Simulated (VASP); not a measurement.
Here is the system:

```xyz
2
Lattice="0.0000 3.2677 3.2677 3.2677 0.0000 3.2677 3.2677 3.2677 0.0000" Properties=species:S:1:pos:R:3 pbc="T T T"
Te     3.2677     3.2677     3.2677
Pb     0.0000     3.2677     3.2677
```

Calculation: r2SCAN meta-GGA, VASP's PBE PAW potentials (set 64) (plane waves; VASP 6.6.1). Numerical set-up: 480 eV cut-off, 8×8×8 Γ-centred mesh, Gaussian smearing of 0.050 eV, potentials Te Pb_d.

Unless said otherwise, spin-orbit coupling is left out, though it shifts the bands of the heavy elements here.

Each row applies one change to this cell, which was relaxed at other settings and keeps the small stress of the first row; at a fixed cut-off the stress holds a Pulay part, so it need not integrate to ΔE exactly. Stress is in GPa, positive when the cell is compressed; gaps are those on the k-mesh, and 0.00 means metallic.

```csv
change,ΔE (meV/atom),σxx,σyy,σzz,"largest shear component, with its sign (GPa)",gap (eV)
none,0.0,0.00,0.00,0.00,0.00,1.09
shear strain γ_xy = +0.5 %,0.0,0.00,0.00,0.00,-0.08,1.07
shear strain γ_xy = -0.5 %,0.0,-0.01,-0.01,-0.01,0.08,1.07
shear strain γ_xy = +1.0 %,0.2,-0.01,-0.01,-0.01,-0.15,1.04
shear strain γ_xy = -1.0 %,0.2,-0.01,-0.01,-0.01,0.15,1.04
shear strain γ_xy = +1.5 %,0.4,0.00,0.00,-0.01,-0.23,1.02
```

Failed runs are left out, and for metals the shear rows, which the mesh's noise covers.

The compound is PbTe in the rock salt structure.
